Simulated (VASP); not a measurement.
Computed with LDA (Ceperley-Alder, Perdew-Zunger), VASP's LDA PAW potentials (set 64) (plane waves; VASP).

VASP ran on this input.

File KPOINTS:
```
k-points along high-symmetry lines
15
Line-mode
Reciprocal
  0.000000   0.000000   0.000000 ! GAMMA
  0.500000   0.000000   0.500000 ! X

  0.500000   0.000000   0.500000 ! X
  0.625000   0.250000   0.625000 ! U

  0.375000   0.375000   0.750000 ! K
  0.000000   0.000000   0.000000 ! GAMMA

  0.000000   0.000000   0.000000 ! GAMMA
  0.500000   0.500000   0.500000 ! L

  0.500000   0.500000   0.500000 ! L
  0.500000   0.250000   0.750000 ! W

  0.500000   0.250000   0.750000 ! W
  0.500000   0.000000   0.500000 ! X
```

File POSCAR:
```
Mg2Ge
3.1341790
  0.0000000000   0.9999998434   0.9999998434
  0.9999998434   0.0000000000   0.9999998434
  0.9999998434   0.9999998434   0.0000000000
Mg Ge
2 1
Direct
  0.2500000000   0.2500000000   0.2500000000
  0.7500000000   0.7500000000   0.7500000000
  0.0000000000   0.0000000000   0.0000000000
```

**INCAR**
```
SYSTEM = Mg2Ge
PREC = Accurate; ENCUT = 400; LREAL = .FALSE.
LASPH = .TRUE.; ICHARG = 11
EDIFF = 1E-7; NELM = 100; ALGO = Normal
LMAXMIX = 4
ISMEAR = 0; SIGMA = 0.05
LWAVE = .FALSE.; LCHARG = .FALSE.; LORBIT = 11
```

POTCAR, in this order: Mg Ge_d (LDA.64 set). Program: vasp_std. Read from the step before: CHGCAR.

Output of the run:

### OUTCAR
```
 ion  position               nearest neighbor table
   1  0.250  0.250  0.250-   3 2.71   3 2.71   3 2.71   3 2.71   2 3.13   2 3.13   2 3.13   2 3.13
                             2 3.13   2 3.13
   2  0.750  0.750  0.750-   3 2.71   3 2.71   3 2.71   3 2.71   1 3.13   1 3.13   1 3.13   1 3.13
                             1 3.13   1 3.13
   3  0.000  0.000  0.000-   2 2.71   2 2.71   2 2.71   1 2.71   2 2.71   1 2.71   1 2.71   1 2.71
  LATTYP: Found a face centered cubic cell.
 ALAT       =     6.2683570182
 Subroutine PRICEL returns:
 Original cell was already a primitive cell.
 Subroutine GETGRP returns: Found 48 space group operations
The static configuration has the point symmetry O_h .
The dynamic configuration has the point symmetry O_h .
 Subroutine INISYM returns: Found 48 space group operations
   k-points           NKPTS =     90   k-points in BZ     NKDIM =     90   number of bands    NBANDS=     13
   number of dos      NEDOS =    301   number of ions     NIONS =      3
   total plane-waves  NPLWV =  27000
   dimension x,y,z NGX =    30 NGY =   30 NGZ =   30
   dimension x,y,z NGXF=    60 NGYF=   60 NGZF=   60
   ions per type =               2   1
   PREC   = accura    normal or accurate (medium, high low for compatibility)
   ISTART =      0    job   : 0-new  1-cont  2-samecut
   ICHARG =     11    charge: 1-file 2-atom 10-const
   ISPIN  =      1    spin polarized calculation?
   LNONCOLLINEAR =      F non collinear calculations
...
```

File OSZICAR:
```
       N       E                     dE             d eps       ncg     rms          rms(c)
DAV:   1     0.720154320557E+02    0.72015E+02   -0.79812E+03  2415   0.199E+03
DAV:   2    -0.432009368174E-01   -0.72059E+02   -0.69493E+02  2415   0.372E+02
DAV:   3    -0.839252115398E+01   -0.83493E+01   -0.81595E+01  2920   0.908E+01
DAV:   4    -0.860835420809E+01   -0.21583E+00   -0.21544E+00  2725   0.153E+01
DAV:   5    -0.861293071317E+01   -0.45765E-02   -0.45762E-02  2993   0.236E+00
DAV:   6    -0.861308768592E+01   -0.15697E-03   -0.15697E-03  2751   0.367E-01
DAV:   7    -0.861309610769E+01   -0.84218E-05   -0.84216E-05  3216   0.806E-02
DAV:   8    -0.861309643698E+01   -0.32929E-06   -0.32938E-06  2783   0.131E-02
DAV:   9    -0.861309645219E+01   -0.15210E-07   -0.15260E-07  2312   0.274E-03
   1 F= -.86130965E+01 E0= -.86120937E+01  d E =-.200558E-02
```

OUTCAR:
```
 val. band max:        3.6685000078   @ k =   0.0000   0.0000   0.0000

 cond. band min:       3.7559514730   @ k =   0.5000   0.0000   0.5000



 k-point     1 :       0.0000    0.0000    0.0000
  band No.  band energies     occupation
      1     -20.1127      2.00000
      2     -20.1127      2.00000
      3     -20.1127      2.00000
      4     -20.0915      2.00000
      5     -20.0915      2.00000
      6      -6.3408      2.00000
      7       3.6685      1.87577
      8       3.6685      1.87577
      9       3.6685      1.87577
     10       4.9009      0.00000
     11       6.5837      0.00000
     12       6.5837      0.00000
     13       6.5837      0.00000

 k-point     2 :       0.0357    0.0000    0.0357
  band No.  band energies     occupation
      1     -20.1127      2.00000
      2     -20.1125      2.00000
      3     -20.1125      2.00000
      4     -20.0915      2.00000
      5     -20.0914      2.00000
      6      -6.3257      2.00000
      7       3.4752      2.00000
      8       3.6128      1.99815
      9       3.6128      1.99815
     10       5.1062      0.00000
     11       6.5247      0.00000
     12       6.6632      0.00000
     13       6.6632      0.00000

 k-point     3 :       0.0714    0.0000    0.0714
  band No.  band energies     occupation
      1     -20.1126      2.00000
      2     -20.1125      2.00000
      3     -20.1125      2.00000
      4     -20.0915      2.00000
      5     -20.0913      2.00000
      6      -6.2807      2.00000
      7       3.0788      2.00000
      8       3.4627      2.00000
      9       3.4627      2.00000
     10       5.5307      0.00000
     11       6.3641      0.00000
     12       6.8838      0.00000
     13       6.8838      0.00000

 k-point     4 :       0.1071    0.0000    0.1071
  band No.  band energies     occupation
      1     -20.1128      2.00000
      2     -20.1124      2.00000
      3     -20.1124      2.00000
      4     -20.0916      2.00000
...
```

The density is held fixed in this step, so its total energy and stress have no physical meaning.

The compound is Mg2Ge in the antifluorite structure. It was relaxed first, which changed the volume by -6 %.
